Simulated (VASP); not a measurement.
Calculation: PBEsol GGA, VASP's PBE PAW potentials (set 64) (plane waves; VASP 6.6.1).

VASP ran on this input.

KPOINTS:
```
Automatic
0
Gamma
 4 4 4
```

INCAR:
```
! general
SYSTEM   =  As2Pt
PREC     =  Accurate
ENCUT    =  300   ! plane-wave cut-off (eV)
LREAL    =  .FALSE.
LASPH    =  .TRUE.   ! aspherical one-centre terms
NBANDS   =  52

! electronic loop
EDIFF    =  1E-6   ! SCF stop (eV)
NELM     =  100
ALGO     =  Normal
LMAXMIX  =  6

! smearing
ISMEAR   =  0   ! Gaussian
SIGMA    =  0.1   ! width (eV)

! functional
GGA      =  PS

! ions
ISIF     =  2   ! forces and stress, cell fixed

! output
LWAVE    =  .FALSE.
LCHARG   =  .FALSE.
```

**KPOINTS_OPT**
```
k-points along high-symmetry lines
8
Line-mode
Reciprocal
  0.000000   0.000000   0.000000 ! GAMMA
  0.000000   0.500000   0.000000 ! X

  0.000000   0.500000   0.000000 ! X
  0.500000   0.500000   0.000000 ! M

  0.500000   0.500000   0.000000 ! M
  0.000000   0.000000   0.000000 ! GAMMA

  0.000000   0.000000   0.000000 ! GAMMA
  0.500000   0.500000   0.500000 ! R

  0.500000   0.500000   0.500000 ! R
  0.000000   0.500000   0.000000 ! X

  0.500000   0.500000   0.500000 ! R
  0.500000   0.500000   0.000000 ! M

  0.500000   0.500000   0.000000 ! M
  0.500000   0.000000   0.000000 ! X_1
```

**POSCAR**
```
As2Pt
1
    6.0732400000     0.0000000000     0.0000000000
    0.0000000000     6.0732400000     0.0000000000
    0.0000000000     0.0000000000     6.0732400000
As Pt
8 4
Direct
  0.3840900000   0.3840900000   0.3840900000
  0.6159100000   0.6159100000   0.6159100000
  0.1159100000   0.6159100000   0.8840900000
  0.8840900000   0.3840900000   0.1159100000
  0.8840900000   0.1159100000   0.6159100000
  0.1159100000   0.8840900000   0.3840900000
  0.6159100000   0.8840900000   0.1159100000
  0.3840900000   0.1159100000   0.8840900000
  0.0000000000   0.0000000000   0.0000000000
  0.5000000000   0.0000000000   0.5000000000
  0.5000000000   0.5000000000   0.0000000000
  0.0000000000   0.5000000000   0.5000000000
```

POTCAR, in this order: As Pt (PBE.64 set). Program: vasp_std.

Output

OSZICAR:
```
       N       E                     dE             d eps       ncg     rms          rms(c)
DAV:   1     0.272364616689E+03    0.27236E+03   -0.25317E+04  1160   0.871E+02
DAV:   2    -0.612414693707E+02   -0.33361E+03   -0.31615E+03  1408   0.199E+02
DAV:   3    -0.784681071259E+02   -0.17227E+02   -0.16875E+02  1352   0.437E+01
DAV:   4    -0.787556072563E+02   -0.28750E+00   -0.28501E+00  1344   0.581E+00
DAV:   5    -0.787625953939E+02   -0.69881E-02   -0.69835E-02  1308   0.833E-01    0.212E+01
DAV:   6    -0.760301472109E+02    0.27324E+01   -0.18423E+01  1220   0.240E+01    0.949E+00
DAV:   7    -0.753381323997E+02    0.69201E+00   -0.30432E+00  1204   0.103E+01    0.481E+00
DAV:   8    -0.752219779102E+02    0.11615E+00   -0.31893E-01  1268   0.187E+00    0.132E+00
DAV:   9    -0.752008664945E+02    0.21111E-01   -0.50295E-02  1244   0.134E+00    0.324E-01
DAV:  10    -0.752010899058E+02   -0.22341E-03   -0.53442E-03  1256   0.292E-01    0.863E-02
DAV:  11    -0.752010680515E+02    0.21854E-04   -0.30508E-04  1336   0.967E-02    0.184E-02
DAV:  12    -0.752010638671E+02    0.41844E-05   -0.33901E-05  1304   0.263E-02    0.473E-03
DAV:  13    -0.752010635038E+02    0.36332E-06   -0.39223E-06  1136   0.706E-03
   1 F= -.75201064E+02 E0= -.75200547E+02  d E =-.103323E-02
       N       E                     dE             ncg
       N       E                     dE             ncg
       N       E                     dE             ncg
       N       E                     dE             ncg
       N       E                     dE             ncg
       N       E                     dE             ncg
```

OUTCAR:
```
------------------------ aborting loop because EDIFF is reached ----------------------------------------
  FORCE on cell =-STRESS in cart. coord.  units (eV):
  Direction    XX          YY          ZZ          XY          YZ          ZX
  --------------------------------------------------------------------------------------
  Total       -8.9105569     -8.9105569     -8.9105569      0.0000000      0.0000000      0.0000000
  in kB      -63.7314941    -63.7314941    -63.7314941      0.0000000      0.0000000      0.0000000
  external PRESSURE =     -63.7314941 kB  Pullay stress =       0.0000000 kB
  volume of cell :      224.01
      direct lattice vectors                 reciprocal lattice vectors
     6.073240000  0.000000000  0.000000000     0.164656757  0.000000000  0.000000000
     0.000000000  6.073240000  0.000000000     0.000000000  0.164656757  0.000000000
     0.000000000  0.000000000  6.073240000     0.000000000  0.000000000  0.164656757
  FREE ENERGIE OF THE ION-ELECTRON SYSTEM (eV)
  ---------------------------------------------------
  free  energy   TOTEN  =       -75.2010635038 eV

  energy  without entropy=      -75.2000302700  energy(sigma->0) =      -75.20054689
```
(Selected blocks of OUTCAR.)

At this cut-off the stress carries a Pulay error, which pulls relaxed volumes low.

The structure comes from a computed database's As2Pt entry; how it stands against other phases isn't given here. The cell was not relaxed at this level. The run is one of a series of settings (NBANDS = 52 against the base run), some of them coarse on purpose.
